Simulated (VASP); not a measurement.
A periodic (001) film of GaN (zinc blende) under uniaxial in-plane strain, normal axis and ions relaxed with LDA. Gaps from LDA in VASP (PAW), over mesh and path in the film cell's folded zone.

```tsv
strain (%)	gap (eV)
-1	1.915
+1	1.873
```

Q: Take the line through the two rows and predict the gap at +2 %.

A: The slope is -0.021 eV per cent, which gives 1.894 + (-0.021)(+2) = 1.85 eV. The run gave 1.81 eV, -0.04 eV from the line.

Runs of the series that failed, ran out of time, didn't relax or are held back are left out.

The compound is GaN in the zinc blende structure, a metastable form; wurtzite is the usual one.
